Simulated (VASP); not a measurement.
A convergence study with VASP on CdTe (zinc blende): one setting is varied, all else stays as given below, so the limit is that of these other settings.

```
CELL_PARAMETERS angstrom
      0.00000     3.24000     3.24000
      3.24000     0.00000     3.24000
      3.24000     3.24000     0.00000
ATOMIC_POSITIONS crystal
  Cd 0.00000 0.00000 0.00000
  Te 0.25000 0.25000 0.25000
```

Method: PBEsol GGA, VASP's PBE PAW potentials (set 64) (plane waves; VASP). The tightest run used: 550 eV cut-off, 16×16×16 Γ-centred mesh, tetrahedra with Blöchl corrections, potentials Cd Te.

Gaps are read on the run's mesh. Each mesh holds Γ, where zinc blende CdTe has both band edges.

**Question.** The settings run are 3×3×3 mesh; 4×4×4 mesh; 5×5×5 mesh; 6×6×6 mesh; 7×7×7 mesh; 8×8×8 mesh; 9×9×9 mesh; 10×10×10 mesh; 11×11×11 mesh; 12×12×12 mesh; 13×13×13 mesh; 14×14×14 mesh; 15×15×15 mesh; 16×16×16 mesh. From which on does the energy per atom stay within 0.01 eV/atom of the tightest run?

**Answer.** From 6×6×6 mesh on: it is off by 0.0035 there and by no more than 0.01 in any finer run, while 5×5×5 mesh is off by 0.0103.
```tsv
setting	E (eV/atom)	pressure (GPa)	gap on the mesh (eV)	irreducible k-points	difference judged (eV/atom)
3×3×3 mesh	-2.6128	1.22	0.623	4	0.1322
4×4×4 mesh	-2.7111	0.57	0.649	8	0.0339
5×5×5 mesh	-2.7347	0.40	0.658	10	0.0103
6×6×6 mesh	-2.7415	0.35	0.662	16	0.0035
7×7×7 mesh	-2.7437	0.33	0.663	20	0.0014
8×8×8 mesh	-2.7444	0.33	0.664	29	0.0006
9×9×9 mesh	-2.7448	0.33	0.664	35	0.0003
10×10×10 mesh	-2.7449	0.33	0.664	47	0.0001
11×11×11 mesh	-2.7449	0.33	0.664	56	0.0001
12×12×12 mesh	-2.7450	0.33	0.664	72	0.0000
13×13×13 mesh	-2.7450	0.33	0.664	84	0.0000
14×14×14 mesh	-2.7450	0.33	0.664	104	0.0000
15×15×15 mesh	-2.7450	0.33	0.664	120	0.0000
16×16×16 mesh	-2.7450	0.33	0.664	145	0.0000
```

The compound is CdTe in the zinc blende structure. The cell was not relaxed at this level.
